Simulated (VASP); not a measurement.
KZnF$_{3}$ (cubic perovskite) is relaxed at rising pressure, each step from the one before. Symmetry mostly holds the structure type, and other phases were not tried. The k-mesh is the same at every pressure.

Data:

```yaml
crystal:
  lattice:
    - [4.05793, 0.00000, 0.00000]
    - [0.00000, 4.05793, 0.00000]
    - [0.00000, 0.00000, 4.05793]
  atoms:
    - { symbol: K, position: [0.00000, 0.00000, 0.00000] }
    - { symbol: Zn, position: [0.50000, 0.50000, 0.50000] }
    - { symbol: F, position: [0.50000, 0.00000, 0.50000] }
    - { symbol: F, position: [0.00000, 0.50000, 0.50000] }
    - { symbol: F, position: [0.50000, 0.50000, 0.00000] }
```

All values below come from PBEsol GGA, VASP's PBE PAW potentials (set 64) (plane waves; VASP 6.6.1). Settings: 620 eV cut-off, 6×6×6 Γ-centred mesh, Gaussian smearing of 0.050 eV, potentials K_sv Zn F.

```
P (GPa)  V (Å³/atom)  H − H(0) (eV/atom)  space group  gap on the mesh (eV)  k-mesh
-------  -----------  ------------------  -----------  --------------------  ------
0              13.36               0.000        Pm-3m                  3.62   6×6×6
5              12.64               0.407        Pm-3m                  3.76   6×6×6
10               [?]                 [?]        Pm-3m                  3.88   6×6×6
20               [?]                 [?]        Pm-3m                  4.07   6×6×6
30             10.71               2.214        Pm-3m                  4.23   6×6×6
45             10.05               3.187        Pm-3m                  4.45   6×6×6
```

Problem. Complete the blanks.

Solution. 
- 20, V (Å³/atom): 11.30
- 20, H − H(0) (eV/atom): 1.526
- 10, V (Å³/atom): 12.10
- 10, H − H(0) (eV/atom): 0.794

Pressures at which the relaxation failed are left out.

The compound is KZnF3 in the cubic perovskite structure.
